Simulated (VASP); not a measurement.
Computed with PBEsol GGA, VASP's PBE PAW potentials (set 64) (plane waves; VASP).

The input files of a VASP run:

### POSCAR
```
CaGaGeH
1
    4.1007648255     0.0000000000    -0.0000000000
   -2.0503824128     3.5513669371     0.0000000000
   -0.0000000000    -0.0000000000     4.6182356372
Ca Ga Ge H
1 1 1 1
Direct
  0.3333330000   0.6666670000   0.9960724909
  0.0000000000   0.0000000000   0.5621550616
  0.6666670000   0.3333330000   0.4227364994
  0.0000000000   0.0000000000   0.9378359481
```

**KPOINTS**
```
k-points along high-symmetry lines
10
Line-mode
Reciprocal
  0.000000   0.000000   0.000000 ! GAMMA
  0.500000   0.000000   0.000000 ! M

  0.500000   0.000000   0.000000 ! M
  0.333333   0.333333   0.000000 ! K

  0.333333   0.333333   0.000000 ! K
  0.000000   0.000000   0.000000 ! GAMMA

  0.000000   0.000000   0.000000 ! GAMMA
  0.000000   0.000000   0.500000 ! A

  0.000000   0.000000   0.500000 ! A
  0.500000   0.000000   0.500000 ! L

  0.500000   0.000000   0.500000 ! L
  0.333333   0.333333   0.500000 ! H

  0.333333   0.333333   0.500000 ! H
  0.000000   0.000000   0.500000 ! A

  0.500000   0.000000   0.500000 ! L
  0.500000   0.000000   0.000000 ! M

  0.333333   0.333333   0.500000 ! H
  0.333333   0.333333   0.000000 ! K
```

**INCAR**
```
SYSTEM=CaGaGeH
PREC=Accurate; ENCUT=400; LREAL=.FALSE.
LASPH=.TRUE.; ICHARG=11
EDIFF=1E-7; NELM=100; ALGO=Normal
LMAXMIX=4
ISMEAR=0; SIGMA=0.05
GGA=PS
LWAVE=.FALSE.; LCHARG=.FALSE.; LORBIT=11
```

POTCAR, in this order: Ca_sv Ga_d Ge_d H (PBE.64 set). Program: vasp_std. Read from the step before: CHGCAR.

Output

### OUTCAR
```
 ion  position               nearest neighbor table
   1  0.333  0.667  0.996-
   2  0.000  0.000  0.562-   4 1.73   3 2.45   3 2.45   3 2.45
   3  0.667  0.333  0.423-   2 2.45   2 2.45   2 2.45
   4  0.000  0.000  0.938-   2 1.73
  LATTYP: Found a hexagonal cell.
 ALAT       =     4.1007648255
 C/A-ratio  =     1.1261888535
 Subroutine PRICEL returns:
 Original cell was already a primitive cell.
 Subroutine GETGRP returns: Found  6 space group operations
The static configuration has the point symmetry C_3v.
The dynamic configuration has the point symmetry C_3v.
 Subroutine INISYM returns: Found  6 space group operations
   k-points           NKPTS =     90   k-points in BZ     NKDIM =     90   number of bands    NBANDS=     23
   number of dos      NEDOS =    301   number of ions     NIONS =      4
   total plane-waves  NPLWV =  23520
   dimension x,y,z NGX =    28 NGY =   28 NGZ =   30
   dimension x,y,z NGXF=    56 NGYF=   56 NGZF=   60
   ions per type =               1   1   1   1
   PREC   = accura    normal or accurate (medium, high low for compatibility)
   ISTART =      0    job   : 0-new  1-cont  2-samecut
   ICHARG =     11    charge: 1-file 2-atom 10-const
   ISPIN  =      1    spin polarized calculation?
   LNONCOLLINEAR =      F non collinear calculations
...
```

**OSZICAR**
```
       N       E                     dE             d eps       ncg     rms          rms(c)
DAV:   1     0.278196308730E+03    0.27820E+03   -0.17244E+04  4303   0.289E+03
DAV:   2     0.207997459596E+02   -0.25740E+03   -0.25457E+03  4280   0.594E+02
DAV:   3    -0.119331212669E+02   -0.32733E+02   -0.32589E+02  4973   0.161E+02
DAV:   4    -0.145213743420E+02   -0.25883E+01   -0.25819E+01  7492   0.373E+01
DAV:   5    -0.145738237153E+02   -0.52449E-01   -0.52447E-01  5196   0.420E+00
DAV:   6    -0.145757488971E+02   -0.19252E-02   -0.19251E-02  6609   0.647E-01
DAV:   7    -0.145757963110E+02   -0.47414E-04   -0.47414E-04  5716   0.993E-02
DAV:   8    -0.145757989924E+02   -0.26813E-05   -0.26812E-05  6997   0.178E-02
DAV:   9    -0.145757990318E+02   -0.39413E-07   -0.39444E-07  4927   0.259E-03
   1 F= -.14575799E+02 E0= -.14575798E+02  d E =-.238874E-05
```

### OUTCAR
```
 val. band max:        5.0323109874   @ k =   0.0000   0.0000   0.5000

 cond. band min:       5.2905762717   @ k =   0.5000   0.0000   0.0000



 k-point     1 :       0.0000    0.0000    0.0000
  band No.  band energies     occupation
      1     -36.0977      2.00000
      2     -19.2041      2.00000
      3     -19.2041      2.00000
      4     -19.1481      2.00000
      5     -19.1481      2.00000
      6     -19.1396      2.00000
      7     -17.2748      2.00000
      8     -17.1563      2.00000
      9     -17.1563      2.00000
     10     -10.2754      2.00000
     11     -10.2120      2.00000
     12     -10.2120      2.00000
     13     -10.1563      2.00000
     14     -10.1563      2.00000
     15      -6.3112      2.00000
     16       0.0147      2.00000
     17       2.6746      2.00000
     18       4.0660      2.00000
     19       4.0660      2.00000
     20       5.8249      0.00000
     21       8.0598      0.00000
     22       8.0598      0.00000
     23       8.4345      0.00000

 k-point     2 :       0.0556    0.0000    0.0000
  band No.  band energies     occupation
      1     -36.0974      2.00000
      2     -19.2041      2.00000
      3     -19.2038      2.00000
      4     -19.1482      2.00000
      5     -19.1481      2.00000
      6     -19.1395      2.00000
      7     -17.2743      2.00000
      8     -17.1594      2.00000
      9     -17.1570      2.00000
     10     -10.2746      2.00000
     11     -10.2124      2.00000
     12     -10.2112      2.00000
     13     -10.1566      2.00000
     14     -10.1562      2.00000
     15      -6.2754      2.00000
     16      -0.0109      2.00000
     17       2.6874      2.00000
     18       3.7935      2.00000
     19       4.0194      2.00000
     20       6.1073      0.00000
     21       7.6835      0.00000
     22       8.0078      0.00000
     23       8.4206      0.00000

 k-point     3 :       0.1111    0.0000    0.0000
  band No.  band energies     occupation
...
```

The density is held fixed in this step, so its total energy and stress have no physical meaning.

The structure comes from a computed database's CaGaGeH entry (P3m1); how it stands against other phases isn't given here. It was relaxed first, which changed the volume by -6 %.
